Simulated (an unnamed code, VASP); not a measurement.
## Cross-check of MoSeS between VASP and the unnamed code

Aim: how closely do two programs agree when they are given the same cell, functional and k mesh? The cell is taken from a series of runs on this material, whose earlier steps may have relaxed, scaled, displaced or heated it; both programs get it as it stands.

Calculated with the unnamed code; plane waves, with VASP 6.6.1 beside it; PBEsol.

### 1. The structure

The cell holds 3 atoms: 1 Mo, 1 S and 1 Se. Its edges and angles: a = 3.203 Å, b = 3.203 Å, c = 30.400 Å, α = 90.0°, β = 90.0°, γ = 120.0°. Vacuum lies along c.

Structure file:

```xyz
3
Lattice="3.2031 0.0000 0.0000 -1.6016 2.7740 0.0000 0.0000 0.0000 30.4000" Properties=species:S:1:pos:R:3
Mo    0.0000    1.8493   10.0243
S     1.6016    0.9247   11.5488
Se    1.6016    0.9247    8.3269
```

### 2. VASP: zone-centre phonons, PBEsol

Second derivatives magnify differences that forces hide, and they need a tight electronic threshold.

Lines of VASP's logs that name or quote its potential files are left out.

Contents of INCAR:

```
SYSTEM = MoSeS
PREC = Accurate
ENCUT = 500
EDIFF = 1E-08
NELM = 120
ISMEAR = 0
SIGMA = 0.01
LREAL = .FALSE.
ALGO = Normal
GGA = PS
NBANDS = 19
LASPH = .TRUE.
LORBIT = 11
LWAVE = .FALSE.
LCHARG = .FALSE.
ISIF = 2
IBRION = 8
LEPSILON = .TRUE.
GGA_COMPAT = .FALSE.
EFERMI = MIDGAP
NELMDL = -8
```

Contents of POSCAR:

```
MoSeS
1.0
    3.2031138274      0.0000000000      0.0000000000
   -1.6015569137      2.7739779458      0.0000000000
    0.0000000000      0.0000000000     30.4000000000
Mo S Se
1 1 1
Direct
    0.3333333333      0.6666666667      0.3297471743
    0.6666666667      0.3333333333      0.3798935464
    0.6666666667      0.3333333333      0.2739119109
```

Contents of KPOINTS:

```
Automatic mesh
0
Gamma
12 12 1
0 0 0
```

The projector-augmented-wave data sets are Mo_sv, S and Se (PBE family, release 64).

Started as:

```
export OMP_NUM_THREADS=3
mpirun -np 1 vasp_std
```

Numbers of over 12 decimals in the logs are rounded to 6 here.

The program printed:

```text
[banner, memory and clock lines left out]
running    1 mpi-ranks, on    1 nodes
 distrk:  each k-point on    1 cores,    1 groups
 distr:  one band on    1 cores,    1 groups
 Offloading initialized ...    1 GPUs detected
 POSCAR found type information on POSCAR MoS Se
 POSCAR found :  3 types and       3 ions
|                                                                             |
|               ----> ADVICE to this user running VASP <----                  |
|                                                                             |
|     You enforced a specific xc type in the INCAR file but a different       |
|     [... a line on the potential file left out ...]
|     I HOPE YOU KNOW WHAT YOU ARE DOING!                                     |
|                                                                             |

 LDA part: xc-table for (Slater+PW92), standard interpolation
 POSCAR, INCAR and KPOINTS ok, starting setup
 FFT: planning ... GRIDC
 FFT: planning ... GRID_SOFT
 FFT: planning ... GRID
 WAVECAR not read
 entering main loop
       N       E                     dE             d eps       ncg     rms          rms(c)
DAV:   1     0.147662607871E+03    0.14766E+03   -0.12590E+04  1026   0.992E+02
DAV:   2    -0.105029140541E+02   -0.15817E+03   -0.15447E+03  1002   0.212E+02
DAV:   3    -0.236145257169E+02   -0.13112E+02   -0.13061E+02  1016   0.564E+01
DAV:   4    -0.237669398107E+02   -0.15241E+00   -0.15201E+00   945   0.677E+00
DAV:   5    -0.237699841691E+02   -0.30444E-02   -0.30439E-02   971   0.937E-01
DAV:   6    -0.237700803622E+02   -0.96193E-04   -0.96192E-04   957   0.154E-01
DAV:   7    -0.237700845546E+02   -0.41923E-05   -0.41923E-05   967   0.290E-02
DAV:   8    -0.237700847744E+02   -0.21980E-06   -0.21980E-06   976   0.620E-03    0.225E+01
DAV:   9    -0.228467576589E+02    0.92333E+00   -0.87123E+00   782   0.186E+01    0.725E+00
DAV:  10    -0.227058506466E+02    0.14091E+00   -0.50156E+00   801   0.126E+01    0.563E+00
DAV:  11    -0.224879970152E+02    0.21785E+00   -0.12102E+00   786   0.654E+00    0.127E+00
DAV:  12    -0.224849552331E+02    0.30418E-02   -0.43713E-02   852   0.131E+00    0.741E-01
DAV:  13    -0.224822838752E+02    0.26714E-02   -0.12406E-02   822   0.768E-01    0.134E-01
DAV:  14    -0.224820358229E+02    0.24805E-03   -0.91336E-04   945   0.174E-01    0.600E-02
[...]
DAV:  24    -0.224827618225E+02   -0.80076E-05   -0.29788E-07   794   0.144E-03    0.452E-04
DAV:  25    -0.224827633056E+02   -0.14832E-05   -0.17592E-08   824   0.412E-04    0.275E-04
DAV:  26    -0.224827651727E+02   -0.18670E-05   -0.32688E-08   727   0.507E-04    0.108E-04
DAV:  27    -0.224827657517E+02   -0.57899E-06   -0.46166E-09   768   0.194E-04    0.139E-04
DAV:  28    -0.224827660279E+02   -0.27622E-06   -0.13646E-09   671   0.115E-04    0.565E-05
DAV:  29    -0.224827660849E+02   -0.57022E-07   -0.30555E-10   605   0.741E-05    0.240E-05
DAV:  30    -0.224827661148E+02   -0.29853E-07   -0.19008E-10   535   0.422E-05    0.131E-05
DAV:  31    -0.224827661182E+02   -0.34597E-08   -0.15804E-11   496   0.151E-05
   1 F= -.22482766E+02 E0= -.22482766E+02  d E =0.000000E+00
 Linear response reoptimize wavefunctions to high precision
DAV:   1    -0.224827661195E+02   -0.12842E-08   -0.96902E-12   543   0.995E-06
DAV:   2    -0.224827661195E+02    0.00000E+00    0.61377E-13   511   0.343E-06
 Linear response G [H, r] |phi>, progress :
  Direction:   1
       N       E                     dE             d eps       ncg     rms
RMM:   1    -0.132503669268E+03   -0.13250E+03    0.19701E+02  1367   0.184E+02
RMM:   2    -0.120173697828E+03    0.12330E+02   -0.61728E+01  1195   0.441E+01
RMM:   3    -0.120760302145E+03   -0.58660E+00   -0.33085E+00  1385   0.102E+01
RMM:   4    -0.120787488003E+03   -0.27186E-01   -0.31130E-01  1482   0.228E+00
RMM:   5    -0.120785785239E+03    0.17028E-02   -0.28859E-02  1506   0.714E-01
RMM:   6    -0.120785880375E+03   -0.95136E-04   -0.43722E-03  1551   0.246E-01
[...]
RMM:  11    -0.564502557374E+00   -0.21340E-05   -0.25833E-06  6284   0.602E-04    0.238E-05
RMM:  12    -0.564503157304E+00   -0.59993E-06   -0.11295E-06  7000   0.309E-04    0.128E-05
RMM:  13    -0.564503507878E+00   -0.35057E-06   -0.27669E-07  6842   0.174E-04    0.386E-06
RMM:  14    -0.564503570210E+00   -0.62332E-07   -0.32923E-08  6906   0.969E-05    0.335E-06
RMM:  15    -0.564503683448E+00   -0.11324E-06   -0.60982E-08  6705   0.594E-05    0.206E-06
RMM:  16    -0.564503746440E+00   -0.62992E-07    0.21420E-07  6693   0.376E-05    0.823E-07
RMM:  17    -0.564503811265E+00   -0.64824E-07   -0.15701E-07  6772   0.225E-05    0.699E-07
RMM:  18    -0.564503850913E+00   -0.39648E-07   -0.10420E-07  6394   0.157E-05    0.425E-07
RMM:  19    -0.564503807356E+00    0.43557E-07    0.71908E-08  5310   0.109E-05    0.102E-06
RMM:  20    -0.564503827509E+00   -0.20153E-07    0.49604E-08  4786   0.740E-06    0.575E-07
RMM:  21    -0.564503841147E+00   -0.13638E-07    0.31679E-08  5104   0.582E-06    0.254E-07
RMM:  22    -0.564503846174E+00   -0.50272E-08    0.28670E-08  4365   0.457E-06    0.166E-07
 first order change of Fermi-energy  -0.25640E-03
 force on displaced ion       1 direction 1 : -19.440  -0.000   0.000
 Born effective charge ion    1 direction 1 :  -1.514   0.000  -0.000
 Linear response progress:
[...]
RMM:   3    -0.922349628284E-01   -0.35655E-03   -0.47405E-04  4770   0.124E-01    0.726E-02
RMM:   4    -0.924764348474E-01   -0.24147E-03   -0.69683E-05  4930   0.491E-02    0.141E-02
RMM:   5    -0.924576695379E-01    0.18765E-04   -0.37293E-06  5214   0.107E-02    0.591E-03
RMM:   6    -0.924385150792E-01    0.19154E-04   -0.52048E-07  5087   0.381E-03    0.199E-03
RMM:   7    -0.924481719425E-01   -0.96569E-05   -0.61331E-08  4996   0.141E-03    0.528E-04
RMM:   8    -0.924476448735E-01    0.52707E-06    0.34000E-08  5269   0.320E-04    0.154E-04
RMM:   9    -0.924469304206E-01    0.71445E-06    0.92693E-09  5072   0.102E-04    0.503E-05
RMM:  10    -0.924466094494E-01    0.32097E-06   -0.32987E-08  4990   0.614E-05    0.179E-05
RMM:  11    -0.924467604866E-01   -0.15104E-06   -0.22661E-08  5047   0.216E-05    0.573E-06
RMM:  12    -0.924468190007E-01   -0.58514E-07    0.52069E-09  5281   0.126E-05    0.165E-06
RMM:  13    -0.924468095812E-01    0.94195E-08    0.12747E-08  4962   0.431E-06    0.878E-07
 first order change of Fermi-energy   0.14367E-03
 force on displaced ion       2 direction 1 :  -9.846  -0.000   0.000
 Born effective charge ion    2 direction 1 :   0.489   0.000   0.000
 Linear response progress:
  Degree of freedom:   4/  6
       N       E                     dE             d eps       ncg     rms          rms(c)
RMM:   1    -0.171671768049E+00   -0.17167E+00   -0.10949E-01  1792   0.184E+00
RMM:   2    -0.155075841235E+00    0.16596E-01   -0.14393E-02  1216   0.586E-01    0.351E-01
RMM:   3    -0.155188254819E+00   -0.11241E-03   -0.11097E-03  1155   0.181E-01    0.260E-01
RMM:   4    -0.155403420993E+00   -0.21517E-03   -0.50049E-04  1111   0.128E-01    0.654E-02
RMM:   5    -0.155309991262E+00    0.93430E-04   -0.22769E-04  1096   0.918E-02    0.284E-02
RMM:   6    -0.155327410487E+00   -0.17419E-04   -0.13258E-05  1193   0.220E-02    0.696E-03
RMM:   7    -0.155330642689E+00   -0.32322E-05   -0.10188E-06  1291   0.581E-03    0.301E-03
RMM:   8    -0.155334110881E+00   -0.34682E-05   -0.13120E-07  1251   0.142E-03    0.117E-03
RMM:   9    -0.155336705186E+00   -0.25943E-05   -0.21613E-08  1167   0.897E-04    0.665E-04
RMM:  10    -0.155339312478E+00   -0.26073E-05   -0.14881E-08  1271   0.419E-04    0.172E-04
RMM:  11    -0.155341033714E+00   -0.17212E-05   -0.19080E-08  1205   0.371E-04    0.132E-04
RMM:  12    -0.155343057250E+00   -0.20235E-05   -0.16300E-08  1234   0.289E-04    0.789E-05
RMM:  13    -0.155343720813E+00   -0.66356E-06   -0.72264E-10  1267   0.131E-04    0.330E-05
RMM:  14    -0.155343926417E+00   -0.20560E-06   -0.55227E-08  1288   0.942E-05    0.213E-05
RMM:  15    -0.155343897103E+00    0.29314E-07    0.12905E-08  1375   0.742E-05    0.152E-05
RMM:  16    -0.155343954529E+00   -0.57427E-07   -0.53767E-08  1290   0.328E-05    0.606E-06
RMM:  17    -0.155343957934E+00   -0.34042E-08   -0.10846E-08  1295   0.284E-05    0.604E-06
 first order change of Fermi-energy   0.15309E+01
 force on displaced ion       2 direction 3 :   0.000  -0.000 -16.882
 Born effective charge ion    2 direction 3 :   0.000  -0.000   0.044
 Linear response progress:
  Degree of freedom:   5/  6
       N       E                     dE             d eps       ncg     rms          rms(c)
RMM:   1    -0.741130389173E-01   -0.74113E-01   -0.21765E-02  6932   0.125E+00
RMM:   2    -0.678363667997E-01    0.62767E-02   -0.67520E-03  4708   0.370E-01    0.869E-02
RMM:   3    -0.679826343581E-01   -0.14627E-03   -0.59495E-04  4932   0.784E-02    0.520E-02
RMM:   4    -0.681342960833E-01   -0.15166E-03   -0.70299E-05  4898   0.423E-02    0.643E-03
RMM:   5    -0.681127157324E-01    0.21580E-04   -0.55756E-06  5191   0.969E-03    0.221E-03
RMM:   6    -0.681087448665E-01    0.39709E-05   -0.19564E-07  5439   0.289E-03    0.656E-04
RMM:   7    -0.681108054148E-01   -0.20605E-05   -0.69237E-08  5097   0.665E-04    0.132E-04
RMM:   8    -0.681111337030E-01   -0.32829E-06   -0.42758E-08  5284   0.204E-04    0.588E-05
RMM:   9    -0.681111927732E-01   -0.59070E-07   -0.87435E-09  5178   0.781E-05    0.294E-05
RMM:  10    -0.681112394195E-01   -0.46646E-07   -0.42568E-09  5274   0.401E-05    0.508E-06
RMM:  11    -0.681112461566E-01   -0.67372E-08    0.19468E-09  5523   0.969E-06    0.225E-06
 first order change of Fermi-energy   0.10634E-03
 force on displaced ion       3 direction 1 :  -8.745  -0.000  -0.000
 Born effective charge ion    3 direction 1 :   1.025   0.000  -0.000
 Linear response progress:
  Degree of freedom:   6/  6
       N       E                     dE             d eps       ncg     rms          rms(c)
RMM:   1    -0.141574030370E+00   -0.14157E+00   -0.81669E-03  1810   0.138E+00
RMM:   2    -0.132323673812E+00    0.92504E-02   -0.75994E-03  1211   0.392E-01    0.259E-01
RMM:   3    -0.132258490169E+00    0.65184E-04   -0.90495E-04  1155   0.134E-01    0.213E-01
RMM:   4    -0.132355705213E+00   -0.97215E-04   -0.35046E-04  1130   0.108E-01    0.530E-02
RMM:   5    -0.132318214734E+00    0.37490E-04   -0.11751E-04  1100   0.681E-02    0.117E-02
RMM:   6    -0.132319551911E+00   -0.13372E-05   -0.73601E-06  1287   0.153E-02    0.543E-03
RMM:   7    -0.132319275962E+00    0.27595E-06   -0.10707E-06  1189   0.580E-03    0.199E-03
RMM:   8    -0.132322420936E+00   -0.31450E-05   -0.15204E-07  1179   0.222E-03    0.755E-04
RMM:   9    -0.132327638750E+00   -0.52178E-05   -0.64363E-08  1261   0.995E-04    0.252E-04
RMM:  10    -0.132329761029E+00   -0.21223E-05   -0.34652E-08  1231   0.423E-04    0.184E-04
RMM:  11    -0.132334656123E+00   -0.48951E-05   -0.14828E-07  1287   0.723E-04    0.180E-04
RMM:  12    -0.132335229791E+00   -0.57367E-06    0.14067E-09  1284   0.313E-04    0.536E-05
RMM:  13    -0.132335632289E+00   -0.40250E-06   -0.67363E-08  1298   0.172E-04    0.558E-05
RMM:  14    -0.132335713792E+00   -0.81502E-07   -0.45939E-08  1323   0.138E-04    0.178E-05
RMM:  15    -0.132335726803E+00   -0.13011E-07   -0.98239E-09  1379   0.846E-05    0.114E-05
RMM:  16    -0.132335738888E+00   -0.12085E-07    0.24614E-08  1324   0.557E-05    0.735E-06
RMM:  17    -0.132335774060E+00   -0.35172E-07    0.12174E-08  1296   0.258E-05    0.717E-06
RMM:  18    -0.132335781575E+00   -0.75150E-08    0.34717E-09  1290   0.190E-05    0.235E-06
 first order change of Fermi-energy  -0.10149E+01
 force on displaced ion       3 direction 3 :  -0.000   0.000 -15.856
 Born effective charge ion    3 direction 3 :   0.000  -0.000   0.064
 Born effective charges drift removed
 Linear response finished
```

(Continued in part 2 of 3.)

[Lines on the potential files, build, host, timing and source positions are cut from VASP's logs without a mark.]

[Logs are printed without paths, hosts, clocks, repeated set-up lines and the standing remarks that a program may print on its own settings, such as how far it seeks lower states.]

[Hosts, paths, dates, database ids (printed as entryN), source tags and the programs' standing remarks are cut or masked in the printed files.]

[VASP runs that did not converge can be left out without a line of their own.]
